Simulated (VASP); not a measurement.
Consider the following.

```
CELL_PARAMETERS angstrom
      2.19221    -3.79702     0.00000
      2.19221     3.79702     0.00000
      0.00000     0.00000     7.13745
ATOMIC_POSITIONS crystal
  Cd 0.66667 0.33333 0.50010
  Cd 0.33333 0.66667 0.00010
  Se 0.64033 0.35967 0.87590
  Se 0.33333 0.66667 0.37590
```

Method: PBE GGA, VASP's PBE PAW potentials (set 64) (plane waves; VASP). Run with 480 eV cut-off, 6×6×4 Γ-centred mesh, Gaussian smearing of 0.050 eV, potentials Cd Se.

What does the run give for the energy per atom (σ→0), largest force, band gap (on the k-mesh) with the smallest direct gap where there is one?

```yaml
band gap (on the k-mesh): 0.52 eV
smallest direct gap (on the k-mesh): 0.52 eV
energy per atom (σ→0): -2.719 eV/atom
largest_force: 1.277 eV/Å
```

Total energies compare only between runs with the same potentials, cut-off and functional.

The compound is CdSe in the wurtzite structure. This cell was strained or had an atom moved on purpose.
